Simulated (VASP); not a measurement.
Here is the system:

```
CELL_PARAMETERS angstrom
      4.36000     0.00000     0.00000
      0.00000     3.08299     0.00000
      0.00000     0.00000     3.08299
ATOMIC_POSITIONS crystal
  Si 0.00000 0.00000 0.00000
  Si 0.50000 0.50000 0.50000
  C  0.25000 0.00000 0.50000
  C  0.75000 0.50000 0.00000
```

The numbers are results of PBEsol GGA, VASP's PBE PAW potentials (set 64) (plane waves; VASP), not measurements. Settings: 520 eV cut-off, 5×7×7 Γ-centred mesh, Gaussian smearing of 0.050 eV, potentials Si C.

### Question
What does the run give for the energy per atom (σ→0), band gap (on the k-mesh)?

### Answer

```
Property                           Value
------------------------  --------------
band gap (on the k-mesh)         1.23 eV
energy per atom (σ→0)     -7.957 eV/atom
```

Total energies compare only between runs with the same potentials, cut-off and functional.

The compound is SiC in the zinc blende structure. The relaxation met its force threshold at the first step, so the cell is still the starting one. In this four-atom cell the X point of the primitive cell's zone folds onto Γ, so the gap appears at Γ though zinc blende SiC has an indirect gap.
